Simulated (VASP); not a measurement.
Level of theory: TPSS meta-GGA, VASP's PBE PAW potentials (set 64) (plane waves; VASP).

A VASP calculation is set up with these files.

### KPOINTS_OPT
```
k-points along high-symmetry lines
6
Line-mode
Reciprocal
  0.000000   0.000000   0.000000 ! GAMMA
 -0.000000   0.500000   0.000000 ! M

 -0.000000   0.500000   0.000000 ! M
 -0.333333   0.666667   0.000000 ! K

 -0.333333   0.666667   0.000000 ! K
  0.000000   0.000000   0.000000 ! GAMMA

  0.000000   0.000000   0.000000 ! GAMMA
  0.000000   0.000000   0.500000 ! A

  0.000000   0.000000   0.500000 ! A
 -0.000000   0.500000   0.500000 ! L

 -0.000000   0.500000   0.500000 ! L
 -0.333333   0.666667   0.500000 ! H

 -0.333333   0.666667   0.500000 ! H
  0.000000   0.000000   0.500000 ! A

 -0.000000   0.500000   0.500000 ! L
 -0.000000   0.500000   0.000000 ! M

 -0.333333   0.666667   0.500000 ! H
 -0.333333   0.666667   0.000000 ! K
```

**INCAR**
```
SYSTEM = Zn
PREC = Accurate; ENCUT = 520; LREAL = .FALSE.
LASPH = .TRUE.
EDIFF = 1E-7; NELM = 100; ALGO = Normal
LMAXMIX = 4; LMIXTAU = .TRUE.
ISMEAR = -5
METAGGA = TPSS
ISIF = 2
LWAVE = .FALSE.; LCHARG = .FALSE.; LORBIT = 11
NEDOS = 601
```

**POSCAR**
```
Zn
1
    1.3257245646    -2.2962227239     0.0000000000
    1.3257245646     2.2962227239     0.0000000000
   -0.0000000000     0.0000000000     4.6383147548
Zn
2
Direct
  0.3333330000   0.6666670000   0.2500000000
  0.6666670000   0.3333330000   0.7500000000
```

**KPOINTS**
```
Automatic
0
G
18 18 9
0 0 0
```

POTCAR, in this order: Zn (PBE.64 set). Program: vasp_std.

Output

File OSZICAR:
```
       N       E                     dE             d eps       ncg     rms          rms(c)
DAV:   1     0.113881702649E+03    0.11388E+03   -0.15618E+04  5960   0.307E+03
DAV:   2    -0.720975640616E+01   -0.12109E+03   -0.11975E+03  6400   0.439E+02
DAV:   3    -0.144553227820E+02   -0.72456E+01   -0.72337E+01  7960   0.129E+02
DAV:   4    -0.145167329747E+02   -0.61410E-01   -0.61411E-01  7808   0.142E+01
DAV:   5    -0.145173571979E+02   -0.62422E-03   -0.62446E-03  8120   0.121E+00    0.475E+00
DAV:   6     0.470765240553E+02    0.61594E+02   -0.15308E+04  5944   0.105E+05    0.620E+00
DAV:   7     0.601785998651E+02    0.13102E+02   -0.24220E+02  6872   0.556E+03    0.327E+00
DAV:   8    -0.976442571760E+02   -0.15782E+03   -0.85412E+02  8872   0.364E+03    0.185E+01
DAV:   9    -0.166813644746E+02    0.80963E+02   -0.27574E+02  9168   0.394E+01    0.315E+00
DAV:  10    -0.176271197918E+02   -0.94576E+00   -0.10344E+01  9256   0.107E+01    0.209E+00
DAV:  11    -0.183417750266E+02   -0.71466E+00   -0.40508E+00  6168   0.253E+01    0.207E+00
DAV:  12    -0.182786051382E+02    0.63170E-01   -0.12987E-01  8024   0.747E+00    0.109E+00
DAV:  13    -0.182700714589E+02    0.85337E-02   -0.37789E-02  7640   0.402E+00    0.645E-01
DAV:  14    -0.182650911406E+02    0.49803E-02   -0.81469E-03  7920   0.184E+00    0.698E-01
DAV:  15    -0.182685294266E+02   -0.34383E-02   -0.47988E-03  7456   0.120E+00    0.964E-01
DAV:  16    -0.182695827055E+02   -0.10533E-02   -0.37563E-03  7256   0.112E+00    0.105E+00
DAV:  17    -0.182707605911E+02   -0.11779E-02   -0.64731E-04  7184   0.521E-01    0.121E+00
DAV:  18    -0.182709037151E+02   -0.14312E-03   -0.16943E-04  8024   0.212E-01    0.151E+00
DAV:  19    -0.182711098416E+02   -0.20613E-03   -0.53520E-05  6888   0.117E-01    0.168E+00
DAV:  20    -0.182710677704E+02    0.42071E-04   -0.11410E-04  7624   0.244E-01    0.185E+00
DAV:  21    -0.182711494340E+02   -0.81664E-04   -0.26321E-04  6584   0.352E-01    0.190E+00
DAV:  22    -0.182712919743E+02   -0.14254E-03   -0.10278E-03  6072   0.733E-01    0.144E+00
DAV:  23    -0.182716293555E+02   -0.33738E-03   -0.38590E-04  7672   0.395E-01    0.929E-01
DAV:  24    -0.182715630603E+02    0.66295E-04   -0.66915E-05  7712   0.178E-01    0.295E-01
DAV:  25    -0.182715018423E+02    0.61218E-04   -0.69731E-05  6440   0.188E-01    0.655E-02
DAV:  26    -0.182714606325E+02    0.41210E-04   -0.50547E-05  7032   0.157E-01    0.645E-02
DAV:  27    -0.182714418222E+02    0.18810E-04   -0.35542E-05  6144   0.130E-01    0.621E-02
DAV:  28    -0.182714367838E+02    0.50384E-05   -0.16339E-05  7904   0.848E-02    0.208E-02
DAV:  29    -0.182714390867E+02   -0.23029E-05   -0.13281E-06  6304   0.116E-02    0.854E-03
DAV:  30    -0.182714387692E+02    0.31755E-06   -0.61414E-08  3856   0.469E-03    0.774E-03
DAV:  31    -0.182714393521E+02   -0.58289E-06   -0.27732E-07  4472   0.112E-02    0.985E-04
DAV:  32    -0.182714391125E+02    0.23952E-06   -0.43044E-08  3320   0.424E-03    0.136E-04
DAV:  33    -0.182714391991E+02   -0.86617E-07   -0.63385E-09  3136   0.813E-04
   1 F= -.18271439E+02 E0= -.18271439E+02  d E =0.000000E+00
       N       E                     dE             ncg
```

OUTCAR:
```
------------------------ aborting loop because EDIFF is reached ----------------------------------------
  FORCE on cell =-STRESS in cart. coord.  units (eV):
  Direction    XX          YY          ZZ          XY          YZ          ZX
  --------------------------------------------------------------------------------------
  Total       -0.0021033     -0.0021033     -0.0052686      0.0000000      0.0000000      0.0000000
  in kB       -0.1193300     -0.1193300     -0.2989167      0.0000000      0.0000000      0.0000000
  external PRESSURE =      -0.1791922 kB  Pullay stress =       0.0000000 kB
  volume of cell :       28.24
      direct lattice vectors                 reciprocal lattice vectors
     1.325724565 -2.296222724  0.000000000     0.377152248 -0.217748912  0.000000000
     1.325724565  2.296222724  0.000000000     0.377152248  0.217748912  0.000000000
     0.000000000  0.000000000  4.638314755     0.000000000  0.000000000  0.215595546
 POSITION                                       TOTAL-FORCE (eV/Angst)
 -----------------------------------------------------------------------------------
      1.32572      0.76541      1.15958        -0.000000     -0.000000      0.000000
      1.32572     -0.76541      3.47874         0.000000      0.000000      0.000000
 -----------------------------------------------------------------------------------
    total drift:                                0.000014      0.000069      0.000004
  FREE ENERGIE OF THE ION-ELECTRON SYSTEM (eV)
  ---------------------------------------------------
  free  energy   TOTEN  =       -18.2714391991 eV

  energy  without entropy=      -18.2714391991  energy(sigma->0) =      -18.27143920

 total charge

# of ion       s       p       d       tot
------------------------------------------
    1        0.588   0.497   9.757  10.842
    2        0.588   0.497   9.757  10.842
--------------------------------------------------
tot          1.177   0.993  19.515  21.685
```
(Selected blocks of OUTCAR.)

For a metal the tetrahedron method with Blöchl corrections gives inexact stress and forces.

The compound is Zn in the hcp structure. It was relaxed first, which changed the volume by -7 %.
